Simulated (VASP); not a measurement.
Level of theory: PBEsol GGA, VASP's PBE PAW potentials (set 64) (plane waves; VASP).

Gaps are without spin-orbit coupling.

Question: Order these relaxed crystals by band gap, smallest first: HgF, I4/mmm (139); HgI2, Cmc2_1 (36); Be3ZnO4, I-42m (121); Zn3CdSe4, Amm2 (38).

Answer: Zn3CdSe4, Amm2 (38) (0.87 eV), HgF, I4/mmm (139) (1.44 eV), HgI2, Cmc2_1 (36) (1.72 eV), Be3ZnO4, I-42m (121) (4.34 eV)
